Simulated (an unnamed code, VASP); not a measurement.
# TlBr3: VASP beside the unnamed code, part 2 of 2

Aim: how closely do two programs agree when they are given the same cell, functional and k mesh? The cell is generated by rule, not measured, and may not be a known phase. The cell is taken from a series of runs on this material, whose earlier steps may have relaxed, scaled, displaced or heated it; both programs get it as it stands.

VASP 6.6.1 and the unnamed code.

So far: Starting point; VASP: zone-centre phonons, PBEsol.

**2. VASP: zone-centre phonons, PBEsol (continued)**

Level of this step: PBEsol; plane waves and PAW (Tl_d, Br); invented cell (VASP).

Numbers of over 12 decimals in the logs are rounded to 6 here.

OUTCAR, selected parts (step 2):

```text
ion  position               nearest neighbor table
   1  0.000  0.000  0.257-   8 2.72   5 2.77   3 2.77   5 2.77   3 2.77   7 2.88
   2  0.000  0.000  0.743-   8 2.72   6 2.77   4 2.77   6 2.77   4 2.77   7 2.88
   3  0.500  0.000  0.203-   1 2.77   1 2.77
   4  0.500  0.000  0.797-   2 2.77   2 2.77
   5  0.000  0.500  0.203-   1 2.77   1 2.77
   6  0.000  0.500  0.797-   2 2.77   2 2.77
   7  0.000  0.000  0.000-   1 2.88   2 2.88
   8  0.000  0.000  0.500-   1 2.72   2 2.72

  LATTYP: Found a simple tetragonal cell.
 ALAT       =     5.4151299581
 C/A-ratio  =     2.0701611809

 Subroutine GETGRP returns: Found 16 space group operations
 (whereof 16 operations were pure point group operations)

The static configuration has the point symmetry D_4h.

 Found     45 irreducible k-points:

   k-points           NKPTS =     45   k-points in BZ     NKDIM =     45   number of bands    NBANDS=     42

   dimension x,y,z NGX =    40 NGY =   40 NGZ =   84
   dimension x,y,z NGXF=    80 NGYF=   80 NGZF=  168

   ENCUT  =  500.0 eV  36.75 Ry    6.06 a.u.   9.87  9.87 20.44*2*pi/ulx,y,z

   NELECT =      68.0000    total number of electrons

 k-points in reciprocal lattice and weights: Automatic mesh
   0.00000000  0.00000000  0.00000000       0.004
   0.12500000  0.00000000  0.00000000       0.016
   0.25000000  0.00000000  0.00000000       0.016
   0.37500000  0.00000000  0.00000000       0.016
   0.50000000  0.00000000  0.00000000       0.008
   0.12500000  0.12500000  0.00000000       0.016
   0.25000000  0.12500000  0.00000000       0.031
   0.37500000  0.12500000  0.00000000       0.031
   0.50000000  0.12500000  0.00000000       0.016
[...]
0.50000000  0.37500000  0.50000000       0.016
   0.50000000  0.50000000  0.50000000       0.004

 average (electrostatic) potential at core
       1 -89.5485       2 -89.5485       3 -65.5441       4 -65.5441       5 -65.5441
       6 -65.5441       7 -65.4985       8 -65.4795

 Eigenvectors and eigenvalues of the dynamical matrix
 ----------------------------------------------------

   1 f  =    4.599416 THz    28.898982 2PiTHz  153.420000 cm-1    19.021647 meV
             X         Y         Z           dx          dy          dz
      0.000000  0.000000  2.881496    -0.265580   -0.063413   -0.000000
      0.000000  0.000000  8.328696    -0.265580   -0.063413    0.000000
      2.707565  0.000000  2.279814     0.617463   -0.024385    0.000000
      2.707565  0.000000  8.930378     0.617463   -0.024385   -0.000000
      0.000000  2.707565  2.279814    -0.102128    0.147433    0.000000
      0.000000  2.707565  8.930378    -0.102128    0.147433   -0.000000
      0.000000  0.000000  0.000000    -0.141718   -0.033838    0.000000
      0.000000  0.000000  5.605096    -0.039153   -0.009349    0.000000

   2 f  =    4.599416 THz    28.898982 2PiTHz  153.420000 cm-1    19.021647 meV
             X         Y         Z           dx          dy          dz
      0.000000  0.000000  2.881496    -0.063413    0.265580    0.000000
      0.000000  0.000000  8.328696    -0.063413    0.265580   -0.000000
      2.707565  0.000000  2.279814     0.147433    0.102128   -0.000000
      2.707565  0.000000  8.930378     0.147433    0.102128    0.000000
      0.000000  2.707565  2.279814    -0.024385   -0.617463    0.000000
      0.000000  2.707565  8.930378    -0.024385   -0.617463    0.000000
      0.000000  0.000000  0.000000    -0.033838    0.141718    0.000000
      0.000000  0.000000  5.605096    -0.009349    0.039153    0.000000

   3 f  =    4.582700 THz    28.793954 2PiTHz  152.862424 cm-1    18.952517 meV
             X         Y         Z           dx          dy          dz
      0.000000  0.000000  2.881496     0.269945    0.000092   -0.000000
      0.000000  0.000000  8.328696    -0.269945   -0.000092    0.000000
      2.707565  0.000000  2.279814    -0.644835    0.000036   -0.000000
      2.707565  0.000000  8.930378     0.644835   -0.000036    0.000000
      0.000000  2.707565  2.279814     0.106382   -0.000220    0.000000
      0.000000  2.707565  8.930378    -0.106382    0.000220   -0.000000
      0.000000  0.000000  0.000000     0.000000   -0.000000   -0.000000
      0.000000  0.000000  5.605096     0.000000   -0.000000   -0.000000

   4 f  =    4.582700 THz    28.793954 2PiTHz  152.862424 cm-1    18.952517 meV
             X         Y         Z           dx          dy          dz
      0.000000  0.000000  2.881496     0.000092   -0.269945    0.000000
      0.000000  0.000000  8.328696    -0.000092    0.269945   -0.000000
      2.707565  0.000000  2.279814    -0.000220   -0.106382   -0.000000
      2.707565  0.000000  8.930378     0.000220    0.106382    0.000000
      0.000000  2.707565  2.279814     0.000036    0.644835   -0.000000
      0.000000  2.707565  8.930378    -0.000036   -0.644835    0.000000
      0.000000  0.000000  0.000000    -0.000000    0.000000   -0.000000
      0.000000  0.000000  5.605096    -0.000000    0.000000   -0.000000

   5 f  =    4.417756 THz    27.757583 2PiTHz  147.360494 cm-1    18.270365 meV
             X         Y         Z           dx          dy          dz
      0.000000  0.000000  2.881496     0.000000    0.000000   -0.235372
      0.000000  0.000000  8.328696     0.000000    0.000000   -0.235372
      2.707565  0.000000  2.279814    -0.000000    0.000000   -0.094351
      2.707565  0.000000  8.930378    -0.000000    0.000000   -0.094351
      0.000000  2.707565  2.279814     0.000000   -0.000000   -0.094351
      0.000000  2.707565  8.930378     0.000000   -0.000000   -0.094351
      0.000000  0.000000  0.000000     0.000000    0.000000    0.234566
      0.000000  0.000000  5.605096    -0.000000    0.000000    0.893627

   6 f  =    3.271887 THz    20.557870 2PiTHz  109.138388 cm-1    13.531429 meV
             X         Y         Z           dx          dy          dz
      0.000000  0.000000  2.881496    -0.000000    0.000000   -0.108990
      0.000000  0.000000  8.328696    -0.000000    0.000000   -0.108990
      2.707565  0.000000  2.279814    -0.000000    0.000000   -0.062837
      2.707565  0.000000  8.930378    -0.000000    0.000000   -0.062837
      0.000000  2.707565  2.279814     0.000000   -0.000000   -0.062837
      0.000000  2.707565  8.930378     0.000000   -0.000000   -0.062837
      0.000000  0.000000  0.000000     0.000000    0.000000    0.924038
      0.000000  0.000000  5.605096    -0.000000   -0.000000   -0.326500

   7 f  =    3.103311 THz    19.498675 2PiTHz  103.515298 cm-1    12.834255 meV
             X         Y         Z           dx          dy          dz
      0.000000  0.000000  2.881496    -0.000000   -0.000000   -0.699884
      0.000000  0.000000  8.328696    -0.000000    0.000000    0.699884
      2.707565  0.000000  2.279814    -0.000000   -0.000000    0.071281
      2.707565  0.000000  8.930378    -0.000000    0.000000   -0.071281
      0.000000  2.707565  2.279814     0.000000    0.000000    0.071281
      0.000000  2.707565  8.930378     0.000000   -0.000000   -0.071281
      0.000000  0.000000  0.000000     0.000000   -0.000000   -0.000000
      0.000000  0.000000  5.605096     0.000000    0.000000   -0.000000

   8 f  =    1.637805 THz    10.290635 2PiTHz   54.631307 cm-1     6.773416 meV
             X         Y         Z           dx          dy          dz
      0.000000  0.000000  2.881496     0.000000   -0.000000    0.100806
      0.000000  0.000000  8.328696    -0.000000    0.000000   -0.100806
      2.707565  0.000000  2.279814     0.000000   -0.000000    0.494893
      2.707565  0.000000  8.930378     0.000000    0.000000   -0.494893
      0.000000  2.707565  2.279814    -0.000000   -0.000000    0.494893
      0.000000  2.707565  8.930378     0.000000   -0.000000   -0.494893
      0.000000  0.000000  0.000000    -0.000000   -0.000000   -0.000000
      0.000000  0.000000  5.605096    -0.000000   -0.000000   -0.000000

   9 f  =    1.561914 THz     9.813798 2PiTHz   52.099860 cm-1     6.459556 meV
             X         Y         Z           dx          dy          dz
      0.000000  0.000000  2.881496    -0.000000   -0.000000   -0.452311
      0.000000  0.000000  8.328696    -0.000000   -0.000000   -0.452311
      2.707565  0.000000  2.279814     0.000000    0.000000    0.382507
      2.707565  0.000000  8.930378    -0.000000    0.000000    0.382507
      0.000000  2.707565  2.279814    -0.000000   -0.000000    0.382507
      0.000000  2.707565  8.930378     0.000000   -0.000000    0.382507
      0.000000  0.000000  0.000000     0.000000    0.000000   -0.027238
      0.000000  0.000000  5.605096    -0.000000   -0.000000   -0.069575

  10 f  =    1.292689 THz     8.122207 2PiTHz   43.119476 cm-1     5.346131 meV
             X         Y         Z           dx          dy          dz
      0.000000  0.000000  2.881496     0.000000   -0.000000   -0.000000
      0.000000  0.000000  8.328696    -0.000000    0.000000   -0.000000
      2.707565  0.000000  2.279814    -0.000000   -0.000000    0.500000
      2.707565  0.000000  8.930378    -0.000000   -0.000000    0.500000
      0.000000  2.707565  2.279814    -0.000000   -0.000000   -0.500000
      0.000000  2.707565  8.930378    -0.000000   -0.000000   -0.500000
      0.000000  0.000000  0.000000    -0.000000    0.000000   -0.000000
      0.000000  0.000000  5.605096    -0.000000   -0.000000   -0.000000

  11 f  =    1.113281 THz     6.994954 2PiTHz   37.135072 cm-1     4.604160 meV
             X         Y         Z           dx          dy          dz
      0.000000  0.000000  2.881496    -0.016091   -0.009912   -0.000000
      0.000000  0.000000  8.328696    -0.016091   -0.009912   -0.000000
      2.707565  0.000000  2.279814     0.017202   -0.209147    0.000000
      2.707565  0.000000  8.930378     0.017202   -0.209147   -0.000000
    [... 145 further lines ...]
      0.000000  0.000000  0.000000     0.019459    0.007325   -0.000000
      0.000000  0.000000  5.605096     0.864483    0.325431    0.000000

 ELASTIC MODULI CONTR FROM IONIC RELAXATION (kBar)
 Direction    XX          YY          ZZ          XY          YZ          ZX
 --------------------------------------------------------------------------------
 XX        -207.5434     78.3278     37.2570      0.0000     -0.0000      0.0000
 YY          78.3278   -207.5434     37.2570      0.0000      0.0000     -0.0000
 ZZ          37.2570     37.2570    -41.4913      0.0000     -0.0000     -0.0000
 XY           0.0000      0.0000      0.0000      0.0000      0.0000      0.0000
 YZ          -0.0000      0.0000     -0.0000      0.0000    -17.4937      0.0000
 ZX           0.0000     -0.0000     -0.0000      0.0000      0.0000     -8.9187
 --------------------------------------------------------------------------------
```

Energies printed during the response cycles are not total energies of the cell.

**3. The unnamed code: zone-centre phonons, PBEsol**

Unnamed-code runs on norm-conserving files, of PseudoDojo where its log says so.

The same cell, functional, mesh and smearing now go to the unnamed code, which takes its cutoff from its data sets.

Contents of input.yaml:

```yaml
crystal:
  lattice:
    - [5.4151299581, 0.0, 0.0]
    - [0.0, 5.4151299581, 0.0]
    - [0.0, 0.0, 11.2101918286]
  atoms:
    - { symbol: Tl, position: [0.0, 0.0, 0.2570425304] }
    - { symbol: Tl, position: [0.0, 0.0, 0.7429574696] }
    - { symbol: Br, position: [0.5, 0.0, 0.2033697417] }
    - { symbol: Br, position: [0.5, 0.0, 0.7966302583] }
    - { symbol: Br, position: [0.0, 0.5, 0.2033697417] }
    - { symbol: Br, position: [0.0, 0.5, 0.7966302583] }
    - { symbol: Br, position: [0.0, 0.0, 0.0] }
    - { symbol: Br, position: [0.0, 0.0, 0.5] }
kpoints:
  mp_grid: { grid: [8, 8, 4] }
hamiltonian:
  xc: pbesol
  pseudopotentials: { kind: nc }
scf:
  occupations: { method: methfessel_paxton, width: 0.2 }
output:
  eigenvalues: true
phonons:
  method: dfpt
```

Started as:

```
$ dft run input.yaml --threads 4 --pin off --max-ram 7168MiB --backend cpu --events-out ev --progress --plain --runs-dir out
```

The log of the run:

```text
zone centre: on kpoints.mp_grid the ground state, and the responses unless they are solved on pairs of k-points, stand on 75 of the mesh's 256 k-points, reduced under 4 symmetry operations, with k and −k counted as one. Each operation leaves every solved displacement unchanged or reverses it
Engine: dft, x86_64-unknown-linux-gnu
Pseudopotentials: kind: nc
Pseudopotential: Tl, nc, valence charge 13, recommended cutoff 843.552974 eV (normal), Tl.nc.paw (PseudoDojo's, or run here from an input of PseudoDojo's: the run reads no file of this project's for it)
Pseudopotential: Br, nc, valence charge 7, recommended cutoff 625.861884 eV (normal), Br.nc.paw (PseudoDojo's, or run here from an input of PseudoDojo's: the run reads no file of this project's for it)
Functional definition: PBEsol
  exchange = pbesol_x
  correlation = pbesol_c
Crystal: 8 atoms, lattice volume = 328.724 Å³
Basis set: ecut = 843.552974 eV, 18345 PW (Γ), exchange–correlation on 108×108×216 points (8 copies of the dense FFT grid, shifted against one another)
Bands: 42, of which v1, the nominal top of the filled ones, is band 34 counted from 1 (33 counted from 0)
Symmetry: 16 space group operations
k-points: 75 of 256 (irreducible under 4 space group operations, time reversal used)
Non-local potential: Tl, projectors of the file, l = 0: 2, l = 1: 2, l = 2: 2
Non-local potential: Br, projectors of the file, l = 0: 2, l = 1: 2, l = 2: 2
Initial density: superposition of atomic densities (chi_scale 0.1, normalization cell, long waves kept (reshape's long-wave potential 0.46 eV rms))
Initial wavefunctions: pseudopotential atomic-orbital guess
Functional: x = pbesol(κ = 0.804, μ = 0.123457), c = pbesol(β = 0.046)
SCF iter   1: F=—  HF=-5873.474135 eV  |F-HF|=—  |Δ(HF+E_count)|=         —  Δρ=3.32e-2  dr2=1.13e1  ethr=3.10e-3  ⟨swp⟩=7.3  Hψ=14534  notcnv=0
preconditioner: auto → LDOS  [metal: Δε(μ)=0.008 eV  Ē_g=11.725 eV  σ=0.200 eV  W_gap=0.03  n_scr=54 (ndim 8)  ℏωp=16.9 eV  f_vac=0.226  D(μ)=6.52/eV (n_scr^D=38)  β→1.0]
SCF iter   2: F=—  HF=-5871.289238 eV  |F-HF|=—  |Δ(HF+E_count)|=    2.18e0  S|Δr|=    0.00e0  Δρ=1.40e-2  dr2=6.75e-1  ethr=3.10e-3  ⟨swp⟩=3.6  Hψ=6786  notcnv=0  defer=123
SCF iter   3: F=—  HF=-5871.141833 eV  |F-HF|=—  |Δ(HF+E_count)|=   1.47e-1  S|Δr|=    0.00e0  Δρ=6.97e-3  dr2=2.39e-1  ethr=9.92e-4  ⟨swp⟩=2.0  Hψ=6315  notcnv=0  defer=138
SCF iter   4: F=—  HF=-5871.095568 eV  |F-HF|=—  |Δ(HF+E_count)|=   4.63e-2  S|Δr|=    0.00e0  Δρ=3.52e-3  dr2=1.22e-1  ethr=3.52e-4  ⟨swp⟩=2.0  Hψ=3986  notcnv=0  defer=138
SCF iter   5: F=—  HF=-5871.077241 eV  |F-HF|=—  |Δ(HF+E_count)|=   1.83e-2  S|Δr|=    0.00e0  Δρ=1.73e-3  dr2=3.01e-2  ethr=1.79e-4  ⟨swp⟩=1.9  Hψ=4027  notcnv=0  defer=138
SCF iter   6: F=—  HF=-5871.072017 eV  |F-HF|=—  |Δ(HF+E_count)|=   5.22e-3  S|Δr|=    0.00e0  Δρ=5.04e-4  dr2=8.66e-4  ethr=4.42e-5  ⟨swp⟩=2.0  Hψ=3292  notcnv=0  defer=138
SCF iter   7: F=—  HF=-5871.071839 eV  |F-HF|=—  |Δ(HF+E_count)|=   1.77e-4  S|Δr|=    0.00e0  Δρ=1.17e-4  dr2=8.46e-5  ethr=1.27e-6  ⟨swp⟩=2.0  Hψ=6044  notcnv=0  defer=130
SCF iter   8: F=—  HF=-5871.071826 eV  |F-HF|=—  |Δ(HF+E_count)|=   1.36e-5  S|Δr|=    0.00e0  Δρ=2.27e-5  dr2=1.68e-6  ethr=1.24e-7  ⟨swp⟩=2.5  Hψ=4829  notcnv=0  defer=130
SCF iter   9: F=—  HF=-5871.072079 eV  |F-HF|=—  |Δ(HF+E_count)|=   2.54e-4  S|Δr|=    0.00e0  Δρ=6.03e-6  dr2=1.44e-7  ethr=2.46e-9  ⟨swp⟩=2.0  Hψ=5568  notcnv=0  defer=128
SCF iter  10: F=—  HF=-5871.072079 eV  |F-HF|=—  |Δ(HF+E_count)|=   7.44e-9  S|Δr|=    0.00e0  Δρ=1.52e-6  dr2=8.27e-9  ethr=2.11e-10  ⟨swp⟩=2.0  Hψ=5505  notcnv=0  defer=128
SCF iter  11: F=—  HF=-5871.072079 eV  |F-HF|=—  |Δ(HF+E_count)|=  5.69e-10  S|Δr|=    0.00e0  Δρ=3.07e-7  dr2=3.26e-10  ethr=1.22e-11  ⟨swp⟩=2.2  Hψ=5413  notcnv=0  defer=128
SCF iter  12: F=-5871.072079 eV  HF=-5871.072079 eV  |F-HF|=2.73e-12  |Δ(HF+E_count)|=  2.18e-11  S|Δr|=    0.00e0  Δρ=4.95e-8  dr2=7.14e-12  ethr=1.00e-12  ⟨swp⟩=17.1  Hψ=26488  notcnv=0
SCF 1 converged in 12 iterations: F = -5871.072079 eV  dr2 = 7.14e-12
DFPT response loops at Γ: preconditioner auto → none (partly filled bands, converged f_vac=0.242); β = 0.50; Broyden in place of MSR1
the run's response loops start from zero, take more passes and end by a threshold: the memory limit or budget leaves too little room for the subspace of the ground state's own states beside the solves, or none could be made (phonons.method)
SCF converged after 12 iterations
Stability not checked: this state was not tested for a lower state beside it, because cold or Methfessel-Paxton smearing, or corrected tetrahedra, fill the levels in a way that the test cannot read (fill_not_monotonic; see scf.lower_state_search)
Free energy (F): -5871.072079 eV
Harris-Foulkes:  -5871.072079 eV  (|F-HF|=2.73e-12)
Internal energy: -5871.072773 eV  (E = F + TS)
E sigma→0 (E₀):  -5871.072253 eV
Entropy (-TS):   0.000694 eV (0.087 meV/atom)
Fermi energy:    0.812902 eV
Step filling:    the computed levels leave a gap of 0.0013 eV = 0.0 smearing widths at the electron count; against every level under it full and every level over it empty, smearing changes F+E_penalty+E_count by -4.376 meV and its σ→0 estimate by -4.550 meV
--- Per-component energies (eV) ---
  E_band       = -384.492813
  E_kinetic    = 2432.940790
  E_local      = -5103.818863  (includes V_loc(G=0)·N_el)
  E_nonlocal   = -219.164292
  E_hartree    = 1830.995253
  E_xc         = -1872.251592
  E_vxc        = -1156.441023  (∫ρ·V_xc dr)
  E_ewald      = -2939.774068
  E_smearing   = 0.000694  (= −TS)
  E_closure    = -0.000000  (closes the sum)
  Σ components = -5871.072079   (vs F -5871.072079, Δ=0.00e0)
--- Band table (eV; the first three rows and the last of 75) ---
  k-point 0: bands = [... 30 lower, 0.0992, 0.1663, 0.1663, 0.2384, 0.2384, 2.1642, 5.4203, 6.8598, ... 4 higher]
  k-point 1: bands = [... 30 lower, 0.0935, 0.1673, 0.1673, 0.2155, 0.2155, 1.7178, 5.8548, 7.1844, ... 4 higher]
  k-point 2: bands = [... 30 lower, 0.0827, 0.1707, 0.1707, 0.1891, 0.1891, 1.2691, 6.3295, 6.9009, ... 4 higher]
  k-point 74: bands = [... 30 lower, 0.5285, 0.5285, 0.7701, 0.7860, 2.3748, 3.6688, 5.6382, 5.6382, ... 4 higher]
--- Phonons (Γ-DFPT): 9 representative perturbations + reference, on 75 of 256 k-points (Σ response iterations 73) ---
  k mesh reduced under 4 symmetry operations, with k and −k counted as one. Each operation leaves every solved displacement unchanged or reverses it
  ASR residual: 4.187e-4 → 0.000e0 eV/Å²; symmetrization residual: 2.361e-4 eV/Å²
  ASR residual per site (eV/Å²): 4.19e-4 4.19e-4 1.62e-4 1.62e-4 1.62e-4 1.62e-4 2.85e-4 3.17e-4
  Γ frequencies (cm⁻¹): -41.32 -41.32 0.00 0.00 0.00 12.19 12.19 15.17 15.17 24.72 24.72 36.93 36.93 36.98 43.57 52.03 55.00 103.57 109.91 148.09 153.71 153.71 154.23 154.23
  non-analytic LO–TO correction: not included (Born effective charges unavailable; polar crystals: no LO–TO splitting at Γ)
```

Elapsed: 17 min, on 4 threads of AMD EPYC 7R13 (Zen 3), shared host; peak memory 6.7 GiB.

The column dr2 measures how far the density is from self-consistency, as an energy; F and HF (Harris–Foulkes) agree once it is small.

**4. Differences**

Known differences besides the potentials themselves: the cutoff is 843.553 eV in the unnamed code and 500 eV in VASP. Total energies have different zeros and are not compared.

Zone-centre modes by rising frequency (cm⁻¹; imaginary ones negative):

```tsv
program	modes
unnamed code	-41.3, -41.3, 0.0, 0.0, 0.0, 12.2, 12.2, 15.2, 15.2, 24.7, 24.7, 36.9, 36.9, 37.0, 43.6, 52.0, 55.0, 103.6, 109.9, 148.1, 153.7, 153.7, 154.2, 154.2
VASP	-40.9, -40.9, -0.2, -0.1, -0.1, 11.7, 11.7, 15.8, 15.8, 25.1, 25.1, 35.7, 37.1, 37.1, 43.1, 52.1, 54.6, 103.5, 109.1, 147.4, 152.9, 152.9, 153.4, 153.4
```

The two lists differ in the order or number of single and degenerate modes, so they aren't paired one by one; the r.m.s. figure in the results sets the two lists side by side in order.

**5. What came out**

```yaml
r_m_s_difference_of_the_optical_zone_centre_modes_each_program_s_sorted_by_frequency_zone_centre_phonons_pbesol: 0.60 cm⁻¹
```

In words: The r.m.s. difference of the optical zone-centre modes, each program's sorted by frequency is 0.60 cm⁻¹ (zone-centre phonons, PBEsol). Such differences can come from data sets, numerical settings and the points named under the comparisons, not from the functional's error against experiment.

[Lines on the potential files, build, host, timing and source positions are cut from VASP's logs without a mark.]

[Logs are printed without paths, hosts, clocks, repeated set-up lines and the standing remarks that a program may print on its own settings, such as how far it seeks lower states.]

[Hosts, paths, dates, database ids (printed as entryN), source tags and the programs' standing remarks are cut or masked in the printed files.]

[VASP runs that did not converge can be left out without a line of their own.]
